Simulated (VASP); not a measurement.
CoCl2: single point with LDA+U

CoCl2:

```
Co Cl
1.0
     0.00000    3.06186    3.06186
     3.06186    0.00000    3.06186
     3.06186    3.06186    0.00000
Co Cl
1 2
Direct
  0.00000 0.00000 0.00000
  0.25000 0.25000 0.25000
  0.75000 0.75000 0.75000
```

The cell comes from a database or a generator and needn't be the stable form of this composition.

* Program: VASP 6.6.1
* Task: single point
* Functional: LDA
* Potentials or basis: VASP PAW LDA potentials, release 64 (Co, Cl)
* Cutoff: 520 eV
* k mesh: 5 × 5 × 5
* Occupations: gaussian, width 0.05 eV
* Spin: collinear spin, ferromagnetic start
* Starting moments: [2.0, 0.0, 0.0] μB
* Hubbard terms: Co d U = 3 eV
* Further INCAR settings: ALGO = Normal; EDIFF = 1e-06; NBANDS = 22

- Pressure: -5.7 GPa
- Band gap on the k mesh: 1.43 eV, direct
- Net moment: 3.00 μB per cell
- Site moments: Co +2.58; Cl +0.16 μB
- Valence electrons inside the program's atomic spheres: Co 7.55; Cl 5.08

Levels at points of the mesh, in eV from the valence-band top:
Spin up:
| k point | band 11 | band 12 | band 13 | band 14 | band 15 | band 16 |
| --- | --- | --- | --- | --- | --- | --- |
| (0.00, 0.00, 0.00) | -1.07 | -1.07 | -1.07 | 2.99 | 5.72 | 5.72 |
Spin down:
| k point | band 6 | band 7 | band 8 | band 9 | band 10 | band 11 | band 12 | band 13 | band 14 | band 15 |
| --- | --- | --- | --- | --- | --- | --- | --- | --- | --- | --- |
| (0.00, 0.00, 0.00) | -1.52 | -1.52 | -0.87 | -0.87 | -0.87 | 2.21 | 2.21 | 2.21 | 3.44 | 5.96 |

Eigenvalues of the final occupation matrices:
| site | spin | trace | eigenvalues |
| --- | --- | --- | --- |
| site 1 d | 1 | 4.83 | 0.95 0.95 0.98 0.98 0.98 |
| site 1 d | 2 | 2.27 | 0.13 0.13 0.13 0.94 0.94 |

It took 58 s on 1 thread of AMD EPYC 7571, with other jobs on the host, peak memory 0.14 GiB.

Caveat: an odd mesh through Γ misses points on the zone boundary, where band edges often lie; a cell with one magnetic atom can't hold antiferromagnetic order, which such compounds often take.
